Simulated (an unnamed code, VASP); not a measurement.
# ZnBr2 in two plane-wave programs

Wanted: the spread between two codes on one cell, functional and k mesh. The cell is generated by rule, not measured, and may not be a known phase. Of the first pair: The cell is taken from a series of runs on this material, whose earlier steps may have relaxed, scaled, displaced or heated it; both programs get it as it stands.

Program: the unnamed code. Level of theory: plane waves, with VASP 6.6.1 beside it; PBEsol. Results are calculated unless marked as measured.

### 1. The structure

Symmetry: P4_2/mnm, No. 136, tetragonal system. The conventional cell has a = 6.377 Å, b = 6.377 Å, c = 3.710 Å, α = 90.00°, β = 90.00°, γ = 90.00°. Nearest to Zn lie 6 Br at 2.52 to 2.80 Å. Br has 3 Zn at 2.52 to 2.80 Å nearest. Farther neighbours and most contacts between anions are not listed.

### 2. VASP: relaxation of cell and atoms, PBEsol, pair 1

The relaxed volume is the usual yardstick between codes: in a stiff, nearly cubic crystal its relative difference is about their pressure difference at one cell divided by the bulk modulus.

Lines of VASP's logs that name or quote its potential files are left out.

Contents of INCAR:

```
SYSTEM = ZnBr2
PREC = Accurate
ENCUT = 500
EDIFF = 1E-07
NELM = 120
ISMEAR = 0
SIGMA = 0.01
LREAL = .FALSE.
ALGO = Normal
GGA = PS
NBANDS = 32
LORBIT = 11
LWAVE = .FALSE.
LCHARG = .FALSE.
ISIF = 3
IBRION = 2
NSW = 80
EDIFFG = -0.005
LASPH = .TRUE.
GGA_COMPAT = .FALSE.
NELMIN = 4
EFERMI = MIDGAP
KPAR = 2
```

Contents of POSCAR:

```
ZnBr2
1.0
    6.3766220000      0.0000000000      0.0000000000
    0.0000000000      6.3766220000      0.0000000000
    0.0000000000      0.0000000000      3.7095880000
Zn Br
2 4
Direct
    0.0000000000      0.0000000000      0.0000000000
    0.5000000000      0.5000000000      0.5000000000
    0.3104010242      0.3104010242      0.0000000000
    0.6895989758      0.6895989758      0.0000000000
    0.8104010242      0.1895989758      0.5000000000
    0.1895989758      0.8104010242      0.5000000000
```

Contents of KPOINTS:

```
Automatic mesh
0
Gamma
4 4 6
0 0 0
```

The projector-augmented-wave data sets are Zn and Br (PBE family, release 64).

Run with:

```
mpirun -np 2 vasp_std
```

Numbers of over 12 decimals in the logs are rounded to 6 here.

What it wrote:

```text
[banner, memory and clock lines left out]
running    2 mpi-ranks, on    1 nodes
 distrk:  each k-point on    1 cores,    2 groups
 distr:  one band on    1 cores,    1 groups

 POSCAR found type information on POSCAR ZnBr
 POSCAR found :  2 types and       6 ions
|                                                                             |
|               ----> ADVICE to this user running VASP <----                  |
|                                                                             |
|     You enforced a specific xc type in the INCAR file but a different       |
|     [... a line on the potential file left out ...]
|     I HOPE YOU KNOW WHAT YOU ARE DOING!                                     |
|                                                                             |

 LDA part: xc-table for (Slater+PW92), standard interpolation
 POSCAR, INCAR and KPOINTS ok, starting setup
 FFT: planning ... GRIDC
 FFT: planning ... GRID_SOFT
 FFT: planning ... GRID
 WAVECAR not read
 entering main loop
       N       E                     dE             d eps       ncg     rms          rms(c)
DAV:   1     0.420064224660E+03    0.42006E+03   -0.23158E+04  1536   0.164E+03
DAV:   2     0.342190809262E+02   -0.38585E+03   -0.37286E+03  1736   0.368E+02
DAV:   3    -0.146066302519E+02   -0.48826E+02   -0.48097E+02  1808   0.131E+02
DAV:   4    -0.158690212790E+02   -0.12624E+01   -0.12599E+01  1872   0.229E+01
DAV:   5    -0.158833875330E+02   -0.14366E-01   -0.14364E-01  1848   0.235E+00    0.953E+00
DAV:   6    -0.150829007129E+02    0.80049E+00   -0.16036E+00  2176   0.378E+01    0.693E+00
DAV:   7    -0.150218403013E+02    0.61060E-01   -0.12809E+00  1880   0.666E+00    0.202E+00
DAV:   8    -0.150151757005E+02    0.66646E-02   -0.13850E-01  1968   0.494E+00    0.595E-01
DAV:   9    -0.150132806476E+02    0.18951E-02   -0.25979E-02  2032   0.327E+00    0.125E-01
DAV:  10    -0.150130671361E+02    0.21351E-03   -0.40160E-03  1992   0.992E-01    0.550E-02
DAV:  11    -0.150131427151E+02   -0.75579E-04   -0.60039E-04  1888   0.160E-01    0.429E-02
DAV:  12    -0.150132151963E+02   -0.72481E-04   -0.19737E-04  2232   0.227E-01    0.400E-02
DAV:  13    -0.150131631694E+02    0.52027E-04   -0.19807E-04  2264   0.269E-01    0.997E-03
DAV:  14    -0.150131648513E+02   -0.16820E-05   -0.17133E-05  1800   0.236E-02    0.417E-03
DAV:  15    -0.150131647658E+02    0.85565E-07   -0.83124E-07  1824   0.140E-02
   1 F= -.15013165E+02 E0= -.15013165E+02  d E =-.150132E+02
 curvature:   0.00 expect dE= 0.000E+00 dE for cont linesearch  0.000E+00
 trial: gam= 0.00000 g(F)=  0.876E-04 g(S)=  0.386E-03 ort = 0.000E+00 (trialstep = 0.100E+01)
 search vector abs. value=  0.474E-03
 bond charge predicted
       N       E                     dE             d eps       ncg     rms          rms(c)
DAV:   1    -0.150170879533E+02   -0.39231E-02   -0.69774E-02  1976   0.324E+00    0.420E-01
DAV:   2    -0.150140101534E+02    0.30778E-02   -0.11433E-02  1992   0.181E+00    0.170E-01
DAV:   3    -0.150135178437E+02    0.49231E-03   -0.10271E-03  1792   0.181E-01    0.786E-02
DAV:   4    -0.150134250961E+02    0.92748E-04   -0.82767E-05  1864   0.576E-02    0.326E-02
DAV:   5    -0.150134118185E+02    0.13278E-04   -0.11564E-05  2416   0.439E-02    0.107E-02
DAV:   6    -0.150134122607E+02   -0.44214E-06   -0.10154E-05  1704   0.234E-02    0.447E-03
DAV:   7    -0.150134123673E+02   -0.10660E-06   -0.55237E-07  1408   0.138E-02    0.104E-03
DAV:   8    -0.150134123943E+02   -0.26995E-07   -0.14169E-07   976   0.498E-03
   2 F= -.15013412E+02 E0= -.15013412E+02  d E =-.247629E-03
 trial-energy change:   -0.000248  1 .order   -0.000220   -0.000474    0.000034
 step:   0.9487(harm=  0.9327)  dis= 0.00069  next Energy=   -15.013413 (dE=-0.249E-03)
 reached required accuracy - stopping structural energy minimisation
```

Parts of OUTCAR (step 2):

```text
ion  position               nearest neighbor table
   1  0.000  0.000  0.000-   5 2.52   6 2.52   5 2.52   6 2.52   3 2.80   4 2.80
   2  0.500  0.500  0.500-   3 2.52   4 2.52   3 2.52   4 2.52   5 2.80   6 2.80
   3  0.310  0.310  0.000-   2 2.52   2 2.52   1 2.80
   4  0.690  0.690  0.000-   2 2.52   2 2.52   1 2.80
   5  0.810  0.190  0.500-   1 2.52   1 2.52   2 2.80
   6  0.190  0.810  0.500-   1 2.52   1 2.52   2 2.80

  LATTYP: Found a simple tetragonal cell.
 ALAT       =     6.3766220000
 C/A-ratio  =     0.5817481419

 Subroutine GETGRP returns: Found 16 space group operations
 (whereof  8 operations were pure point group operations)

The static configuration has the point symmetry D_2h.
 The point group associated with its full space group is D_4h.

 Found     24 irreducible k-points:

   k-points           NKPTS =     24   k-points in BZ     NKDIM =     24   number of bands    NBANDS=     32

   dimension x,y,z NGX =    48 NGY =   48 NGZ =   28
   dimension x,y,z NGXF=    96 NGYF=   96 NGZF=   56

   ENCUT  =  500.0 eV  36.75 Ry    6.06 a.u.  11.63 11.63  6.76*2*pi/ulx,y,z

   NELECT =      52.0000    total number of electrons

 k-points in reciprocal lattice and weights: Automatic mesh
   0.00000000  0.00000000  0.00000000       0.010
   0.25000000  0.00000000  0.00000000       0.042
   0.50000000  0.00000000  0.00000000       0.021
   0.25000000  0.25000000  0.00000000       0.042
   0.50000000  0.25000000  0.00000000       0.042
   0.50000000  0.50000000  0.00000000       0.010
   0.00000000  0.00000000  0.16666667       0.021
   0.25000000  0.00000000  0.16666667       0.083
   0.50000000  0.00000000  0.16666667       0.042
[...]
0.50000000  0.25000000  0.50000000       0.042
   0.50000000  0.50000000  0.50000000       0.010

 average (electrostatic) potential at core
       1 -37.4847       2 -37.4847       3 -64.0523       4 -64.0523       5 -64.0523
       6 -64.0523

 E-fermi :   1.3876

 k-point     1 :       0.0000    0.0000    0.0000
  band No.  band energies     occupation
    ...
     22       0.1130      2.00000
     23       0.1130      2.00000
     24       0.1788      2.00000
     25       0.1788      2.00000
     26       0.5054      2.00000
     27       2.2698      0.00000
     28       5.0437      0.00000
     29       5.9926      0.00000
     30       5.9926      0.00000
     31       7.1828      0.00000
    ...

 k-point     2 :       0.2500    0.0000    0.0000
  band No.  band energies     occupation
    ...
     22      -0.4654      2.00000
     23       0.0930      2.00000
     24       0.2008      2.00000
     25       0.2286      2.00000
     26       0.2416      2.00000
     27       2.8884      0.00000
     28       4.8555      0.00000
     29       6.0980      0.00000
     30       6.1235      0.00000
     31       7.7691      0.00000
    ...

 k-point     3 :       0.5000    0.0000    0.0000
  band No.  band energies     occupation
    ...
     22      -0.9526      2.00000
     23       0.0168      2.00000
     24       0.0168      2.00000
     25       0.2395      2.00000
     26       0.2395      2.00000
     27       3.9977      0.00000
     28       3.9977      0.00000
     29       6.5003      0.00000
     30       6.5003      0.00000
     31       7.2093      0.00000
    ...

  Total       -0.0137211     -0.0137211     -0.0150591     -0.0000000      0.0000000      0.0000000
  in kB       -0.1453179     -0.1453179     -0.1594881     -0.0000000      0.0000000      0.0000000
  external PRESSURE =      -0.1500413 kB  Pullay stress =       0.0000000 kB

  energy-cutoff  :      500.00
  volume of cell :      151.28
      direct lattice vectors                 reciprocal lattice vectors
     6.381582875  0.000000000  0.000000000     0.156700934 -0.000000000  0.000000000
     0.000000000  6.381582875  0.000000000    -0.000000000  0.156700934  0.000000000
     0.000000000  0.000000000  3.714695267     0.000000000  0.000000000  0.269201086

 POSITION                                       TOTAL-FORCE (eV/Angst)
 -----------------------------------------------------------------------------------
      6.38158      0.00000      0.00000         0.000000      0.000000      0.000000
      3.19079      3.19079      1.85735         0.000000      0.000000      0.000000
      1.98012      1.98012      0.00000        -0.001361     -0.001361     -0.000000
      4.40146      4.40146      0.00000         0.001361      0.001361      0.000000
      5.17091      1.21067      1.85735        -0.001361      0.001361      0.000000
      1.21067      5.17091      1.85735         0.001361     -0.001361     -0.000000
 -----------------------------------------------------------------------------------
    total drift:                                0.000000     -0.000000      0.000000

  FREE ENERGIE OF THE ION-ELECTRON SYSTEM (eV)
  ---------------------------------------------------
  free  energy   TOTEN  =       -15.0134123943 eV

  energy  without entropy=      -15.0134123943  energy(sigma->0) =      -15.01341239

 reached required accuracy - stopping structural energy minimisation

 total charge
# of ion       s       p       d       tot
------------------------------------------
    1        0.449   0.346   9.821  10.617
    2        0.449   0.346   9.821  10.617
    3        1.607   3.223   0.019   4.849
    4        1.607   3.223   0.019   4.849
    5        1.607   3.223   0.019   4.849
    6        1.607   3.223   0.019   4.849
--------------------------------------------------
tot          7.326  13.585  19.717  40.628

[... 3 further parts left out ...]
```

CONTCAR:

```
ZnBr2
   1.00000000000000
     6.3815828753093422    0.0000000000000000    0.0000000000000000
     0.0000000000000000    6.3815828753093422    0.0000000000000000
     0.0000000000000000    0.0000000000000000    3.7146952667329649
  Zn              Br
     2     4
Direct
     1.0000000000000000    0.0000000000000000    0.0000000000000000
     0.5000000000000000    0.5000000000000000    0.5000000000000000
     0.3102870728159519    0.3102870728159519    0.0000000000000000
     0.6897129271840481    0.6897129271840481    0.0000000000000000
     0.8102870728159519    0.1897129271840481    0.5000000000000000
     0.1897129271840481    0.8102870728159519    0.5000000000000000
```

The run keeps the 16 symmetry operations of its start, so it cannot find a distortion of lower symmetry.

### 3. The unnamed code: relaxation of cell and atoms, PBEsol, pair 1

The unnamed code runs on its default PAW (the set named soft_2) files.

The same cell, functional and mesh now go to the unnamed code, which takes its cutoff from its data sets.

Contents of input.yaml:

```yaml
crystal:
  lattice:
    - [6.3766217423, 0.0, 0.0]
    - [0.0, 6.3766217423, 0.0]
    - [0.0, 0.0, 3.7095876045]
  atoms:
    - { symbol: Zn, position: [0.0, 0.0, 0.0] }
    - { symbol: Zn, position: [0.5, 0.5, 0.5] }
    - { symbol: Br, position: [0.3104010542, 0.3104010542, 0.0] }
    - { symbol: Br, position: [0.6895989458, 0.6895989458, 0.0] }
    - { symbol: Br, position: [0.8104010542, 0.1895989458, 0.5] }
    - { symbol: Br, position: [0.1895989458, 0.8104010542, 0.5] }
kpoints:
  mp_grid: { grid: [4, 4, 6] }
hamiltonian:
  xc: pbesol
scf:
  occupations: { method: fixed }
output:
  forces: true
  stress: true
  eigenvalues: true
  write_density: true
  write_potential: true
  elf: true
  volumetric_format: npy
relax:
  adjacent_minimum: "off"
  f_tol: 0.001
  max_steps: 60
  cell: { stress_tol: 0.01 }
```

Run with:

```
dft run input.yaml --threads 8 --pin off --max-ram 14336MiB --backend cpu --events-out ev --progress --plain --runs-dir out
```

What it wrote:

```text
Engine: dft, x86_64-unknown-linux-gnu
Pseudopotentials: kind: paw
Pseudopotential: Zn, paw, valence charge 12, recommended cutoff 420 eV (normal), Zn.paw
Pseudopotential: Br, paw, valence charge 7, recommended cutoff 420 eV (normal), Br.paw
Functional definition: PBEsol
  exchange = pbesol_x
  correlation = pbesol_c
Crystal: 6 atoms, lattice volume = 150.837 Å³
Basis set: ecut = 420 eV, 2969 PW (Γ), exchange–correlation on 90×90×50 points (8 copies of the dense FFT grid, shifted against one another)
Bands: 32, of which v1, the nominal top of the filled ones, is band 26 counted from 1 (25 counted from 0)
Symmetry: 16 space group operations
Space group: P42/mnm (ITA 136), of the structure as read, at distance tolerance 5.3e-5 Å
k-points: 24 of 96
Non-local potential: Zn, projectors of the file, l = 0: 2, l = 1: 2, l = 2: 3, l = 3: 1
Non-local potential: Br, projectors of the file, l = 0: 2, l = 1: 2, l = 2: 2
PAW form: soft (Blöchl's): semilocal exchange-correlation on the pseudo side does not see the compensation charge
PAW frozen core: Zn, regenerated for the run's functional, and the local potential with it (the file was generated under x = pbe(κ = 0.804, μ = 0.219515), c = pbe(β = 0.066725))
PAW frozen core: Br, regenerated for the run's functional, and the local potential with it (the file was generated under x = pbe(κ = 0.804, μ = 0.219515), c = pbe(β = 0.066725))
PAW one-centre angular grid: Zn, 590 points (default); XC on 64 Gauss nodes
PAW one-centre angular grid: Br, 110 points (default); XC on 64 Gauss nodes
Initial density: superposition of atomic densities (neutral atoms: chi_scale 0, normalization atom), corrected by the library's trained network
Initial wavefunctions: pseudopotential atomic-orbital guess
Functional: x = pbesol(κ = 0.804, μ = 0.123457), c = pbesol(β = 0.046)
SCF iter   1: F=—  HF=-17512.164877 eV  |F-HF|=—  |Δ(HF+E_count)|=         —  Δρ=3.34e-3  dr2=1.58e-2  ethr=1.77e-3  ⟨swp⟩=5.9  Hψ=3346  notcnv=0  defer=97
preconditioner: auto → Resta (q_TF=auto, 2.285 Å⁻¹)  ε∞=4.8  [insulator: Δε(μ)=1.736 eV  Ē_g=11.165 eV  n_scr=38 (ndim 8)  ℏωp=21.8 eV  f_vac=0.048  ε∞_Penn≈4.8]
SCF iter   2: F=—  HF=-17512.161988 eV  |F-HF|=—  |Δ(HF+E_count)|=   2.89e-3  Δρ=1.41e-3  dr2=4.83e-3  ethr=3.03e-5  ⟨swp⟩=2.2  Hψ=1561  notcnv=0  defer=96
SCF iter   3: F=—  HF=-17512.161337 eV  |F-HF|=—  |Δ(HF+E_count)|=   6.51e-4  Δρ=1.15e-3  dr2=1.05e-3  ethr=9.29e-6  ⟨swp⟩=2.4  Hψ=1326  notcnv=0  defer=96
SCF iter   4: F=—  HF=-17512.160884 eV  |F-HF|=—  |Δ(HF+E_count)|=   4.53e-4  Δρ=2.17e-4  dr2=5.02e-5  ethr=2.02e-6  ⟨swp⟩=2.0  Hψ=1298  notcnv=0  defer=96
SCF iter   5: F=—  HF=-17512.160899 eV  |F-HF|=—  |Δ(HF+E_count)|=   1.47e-5  Δρ=7.52e-5  dr2=1.41e-5  ethr=9.65e-8  ⟨swp⟩=2.0  Hψ=1346  notcnv=0  defer=90
SCF iter   6: F=—  HF=-17512.160898 eV  |F-HF|=—  |Δ(HF+E_count)|=   1.19e-6  Δρ=1.68e-5  dr2=6.20e-7  ethr=2.71e-8  ⟨swp⟩=2.5  Hψ=1405  notcnv=0  defer=91
SCF iter   7: F=-17512.160898 eV  HF=-17512.160898 eV  |F-HF|=1.02e-8  |Δ(HF+E_count)|=   1.91e-7  Δρ=3.15e-6  dr2=2.12e-8  ethr=1.92e-10  ⟨swp⟩=18.2  Hψ=7417  notcnv=0
SCF 1 converged in 7 iterations: F = -17512.160898 eV  dr2 = 2.12e-8
  greatest PAW one-centre occupation: 0.989 electrons in one spin orbital (limit 2), on the Zn atom at site 1 (counted from 0), in its partial waves of l = 2
relax step   1: F+E_penalty+E_count = -17512.16089797 eV  Δ(F+E_penalty+E_count) = +0.000e0 eV  max|allowed force component| = 3.541e-3 eV/Å  Δτ_max = 0.0000 Å  P = +0.023 GPa  Ω = 150.837 Å³  (7 SCF iters, dr2 threshold 1.00e-7 eV, accepted)
[...]
relax step   2: F+E_penalty+E_count = -17512.16089107 eV  Δ(F+E_penalty+E_count) = +6.909e-6 eV  max|allowed force component| = 1.543e-3 eV/Å  Δτ_max = 0.0008 Å  P = +0.000 GPa  Ω = 150.881 Å³  energy of the carried Pulay correction = -1.231e-5 eV  (5 SCF iters, dr2 threshold 1.44e-9 eV, accepted)
[...]
relax step   3: F+E_penalty+E_count = -17512.16089115 eV  Δ(F+E_penalty+E_count) = -8.314e-8 eV  max|allowed force component| = 1.727e-4 eV/Å  Δτ_max = 0.0004 Å  P = +0.000 GPa  Ω = 150.891 Å³  energy of the carried Pulay correction = -1.530e-5 eV  (5 SCF iters, dr2 threshold 4.06e-10 eV, accepted)
[...]
relax step   4: F+E_penalty+E_count = -17512.16090102 eV  Δ(F+E_penalty+E_count) = -9.874e-6 eV  max|allowed force component| = 1.719e-4 eV/Å  Δτ_max = 0.0000 Å  P = +0.000 GPa  Ω = 150.891 Å³  stress off target by 4.19e-3 GPa  SCF on the basis re-selected at this cell (its energy is not comparable with the rows above)  (5 SCF iters)
basis re-selected at this cell: Δ(F+E_penalty+E_count) = -9.874e-6 eV, ΔP = -0.000 GPa vs the last step (what re-selecting the basis moved, of the pressure what is left beyond the Pulay correction that the steps carried, after the strain that the cell walked since its last selection, with what the two solves' SCF thresholds leave and, on support functions, any second-order correction that the steps lacked; it is no m [...]
SCF converged after 5 iterations
Free energy (F): -17512.160901 eV
Harris-Foulkes:  -17512.160901 eV  (|F-HF|=3.64e-12)
Internal energy: -17512.160901 eV  (E = F + TS)
E sigma→0 (E₀):  -17512.160901 eV
Fermi energy:    3.815383 eV
--- Per-component energies (eV) ---
  E_band       = -79.668781
  E_kinetic    = 795.083818
  E_local      = -5169.597434  (includes V_loc(G=0)·N_el)
  E_nonlocal   = 1521.119466
  E_hartree    = 2071.628512
  E_xc         = -1314.657324
  E_vxc        = -516.954552  (∫ρ·V_xc dr)
  E_paw        = -12401.323494  (= ΣΔE_a)
  E_vpaw       = -852.576309  (= ΣTr[D̂ρ^β])
  E_aug_tail   = -0.000793  (compensation charges beyond the density's cutoff)
  E_ewald      = -3016.377444
  E_core_change = 1.963791  (= ΣΔE_core)
  E_smearing   = -0.000000  (= −TS)
  E_closure    = -0.000000  (closes the sum)
  Σ components = -17512.160901   (vs F -17512.160901, Δ=0.00e0)
--- Forces (eV/Å), atoms counted from 1 ---
  atom   1  Zn     0.00000000    -0.00000000     0.00000000
  atom   2  Zn     0.00000000     0.00000000     0.00000000
  atom   3  Br    -0.00017193    -0.00017193     0.00000000
  atom   4  Br     0.00017193     0.00017193     0.00000000
  atom   5  Br    -0.00017193     0.00017193     0.00000000
  atom   6  Br     0.00017193    -0.00017193     0.00000000
  max |Σ_I F_I| component: 1.73e-17 eV/Å
--- Stress (GPa, compression-positive) ---
       -0.001595       0.000000       0.000000
        0.000000      -0.001595       0.000000
        0.000000       0.000000       0.004192
  P = ⅓ Tr σ = 0.0003 GPa (0.003 kbar)
--- Band table (eV; the first three rows and the last of 24) ---
  k-point 0: bands = [... 22 lower, 3.4186, 3.4927, 3.4927, 3.8154, 5.6036, 8.3716, 9.3160, 9.3160, ... 2 higher]
  k-point 1: bands = [... 22 lower, 2.5143, 3.5096, 3.5096, 3.6692, 6.4726, 9.0988, 9.8419, 10.2961, ... 2 higher]
  k-point 2: bands = [... 22 lower, 1.8886, 3.2193, 3.2475, 3.2475, 6.8214, 8.5145, 10.6060, 10.9490, ... 2 higher]
  k-point 23: bands = [... 22 lower, 2.9616, 2.9616, 3.0016, 3.0016, 6.6885, 6.6885, 10.1404, 10.1404, ... 2 higher]
--- Relaxed structure (3 steps of the walk, 3 accepted, 1 SCFs on fresh bases) ---
  F+E_penalty+E_count = -17512.16090102 eV   max|allowed force component| = 1.719e-4 eV/Å   (the final SCF, on the basis selected at the relaxed cell)
  cell:  # Å, volume = 150.8913 Å³
    - [6.377817, 0.0, 0.0]
    - [0.0, 6.377817, 0.0]
    - [0.0, 0.0, 3.709541]
  atoms:
    - { symbol: Zn, position: [0, 0, 0.0] }
    - { symbol: Zn, position: [0.5, 0.5, 0.5] }
    - { symbol: Br, position: [0.310354, 0.310354, 0.0] }
    - { symbol: Br, position: [0.689646, 0.689646, 0.0] }
    - { symbol: Br, position: [0.810354, 0.189646, 0.5] }
    - { symbol: Br, position: [0.189646, 0.810354, 0.5] }
```

It took 4.1 s on 8 threads of Intel Xeon 6975P-C (Granite Rapids), shared host.

### 4. Comparison

Known differences besides the potentials themselves: fixed occupations in the unnamed code, narrow Gaussian smearing in VASP; the cutoff is 420 eV in the unnamed code and 500 eV in VASP; the unnamed code makes its cores anew for this functional, VASP keeps those of its PBE data sets; the unnamed code adds a Pulay correction to the stress that steers its cell, VASP none. Total energies have different zeros and are not compared.

Both answers:

| quantity | unnamed code | VASP | difference |
| --- | --- | --- | --- |
| volume (Å³) | 150.89 | 151.28 | -0.26 % |
| edge a after relaxation, in the typed setting (Å) | 6.378 | 6.382 | -0.06 % |
| edge c after relaxation, in the typed setting (Å) | 3.709 | 3.715 | -0.14 % |

[end of part 1 of 2]

[Lines on the potential files, build, host, timing and source positions are cut from VASP's logs without a mark.]

[Logs are printed without paths, hosts, clocks, repeated set-up lines and the standing remarks that a program may print on its own settings, such as how far it seeks lower states.]

[Hosts, paths, dates, database ids (printed as entryN), source tags and the programs' standing remarks are cut or masked in the printed files.]

[VASP runs that did not converge can be left out without a line of their own.]
